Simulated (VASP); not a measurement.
The input files of a VASP run:

**POSCAR**
```
MnSb
1
    2.1048620647    -3.6457281246     0.0000000000
    2.1048620647     3.6457281246     0.0000000000
    0.0000000000     0.0000000000     5.7504528937
Mn Sb
2 2
Direct
  0.0000000000   0.0000000000   0.5000000000
  0.0000000000   0.0000000000   0.0000000000
  0.3333330000   0.6666670000   0.2500000000
  0.6666670000   0.3333330000   0.7500000000
```

**INCAR**
```
ALGO=Normal   # blocked Davidson
LASPH=.TRUE.
ENCUT=520
ISIF=4   # ions and shape, fixed volume
GGA=RP
SIGMA=0.1   # width (eV)
LREAL=.FALSE.   # projection in real space or not
MAGMOM=2*3.5 2*-0.1
ISPIN=2   # spin-polarised
IBRION=2   # conjugate gradients
LORBIT=10
LMAXMIX=4
EDIFFG=-0.01
NELM=100   # most electronic steps
EDIFF=1E-7
NSW=30   # most ionic steps
PREC=Accurate
LWAVE=.FALSE.
SYSTEM=MnSb
ISMEAR=1
LCHARG=.FALSE.
```

KPOINTS:
```
Automatic mesh
0
Gamma
9 9 6
0 0 0
```

POTCAR, in this order: Mn_pv Sb (PBE.64 set). Program: vasp_std.

Problem. Translate this RPBE calculation to Quantum ESPRESSO's pw.x.

Solution. One equivalent input (not run):
```
&CONTROL
  calculation = 'vc-relax'
  pseudo_dir = './pseudo'
  outdir = './out'
  tprnfor = .true.
  tstress = .true.
  nstep = 30
  forc_conv_thr = 0.00039
/
&SYSTEM
  ibrav = 0
  nat = 4
  ntyp = 2
  ecutwfc = 96
  occupations = 'smearing'
  smearing = 'methfessel-paxton'
  degauss = 0.00735
  input_dft = 'rpbe'
  nspin = 2
  starting_magnetization(1) = 0.35
  starting_magnetization(2) = -0.01
/
&ELECTRONS
  conv_thr = 7.3e-09
  electron_maxstep = 100
/
&IONS
/
&CELL
  cell_dofree = 'shape'
/
ATOMIC_SPECIES
  Mn 54.938 Mn.upf
  Sb 121.760 Sb.upf
CELL_PARAMETERS angstrom
     2.1048621   -3.6457281    0.0000000
     2.1048621    3.6457281    0.0000000
     0.0000000    0.0000000    5.7504529
ATOMIC_POSITIONS crystal
  Mn   0.0000000  0.0000000  0.5000000
  Mn   0.0000000  0.0000000  0.0000000
  Sb   0.3333330  0.6666670  0.2500000
  Sb   0.6666670  0.3333330  0.7500000
K_POINTS automatic
  9 9 6 0 0 0
```
The two are equivalent in intent, not identical: the potentials are each code's own (VASP's PAW set, PseudoDojo norm-conserving files in pw.x), so ENCUT and ecutwfc are chosen apart and not converted; conv_thr bounds pw.x's estimated SCF error, while EDIFF bounds the energy change between steps; starting_magnetization is a fraction of the valence charge and MAGMOM a moment in μB, so they match only roughly; forc_conv_thr acts on force components and is met together with etot_conv_thr.

The compound is MnSb in the NiAs type structure. This cell is one point of a volume scan, at 1.03 of the reference volume. Symmetry was kept, so distortions that lower it aren't found.
